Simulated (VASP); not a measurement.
Here is the system:

```yaml
crystal:
  lattice:
    - [4.13017, 0.00000, 0.00000]
    - [-2.06509, 3.57684, 0.00000]
    - [0.00000, 0.00000, 7.40048]
  atoms:
    - { symbol: Cu, position: [0.66667, 0.33333, 0.59246] }
    - { symbol: Cu, position: [0.33333, 0.66667, 0.40754] }
    - { symbol: I, position: [0.33333, 0.66667, 0.75664] }
    - { symbol: I, position: [0.66667, 0.33333, 0.24336] }
```

All values below come from r2SCAN meta-GGA, VASP's PBE PAW potentials (set 64) (plane waves; VASP 6.6.1). Numerical set-up: 400 eV cut-off, 7×7×4 Γ-centred mesh, tetrahedra with Blöchl corrections, potentials Cu I.

The cores are frozen, which limits the accuracy of field gradients.

Task: Give the principal components of the electric field gradient (V/Å²) and the asymmetry η at each nucleus.

Result: 
```
atom    Vxx    Vyy    Vzz     η
----  -----  -----  -----  ----
Cu1     0.3    0.3   -0.6  0.02
Cu2     0.3    0.3   -0.6  0.02
I3    -86.2  -86.2  172.4  0.00
I4    -86.2  -86.2  172.4  0.00
```

Every atom sits on a threefold axis, so η is zero by symmetry; the 0.02 at Cu is numerical noise on a very small gradient.

The structure comes from a computed database's CuI entry (P-3m1); how it stands against other phases isn't given here. It was relaxed first.
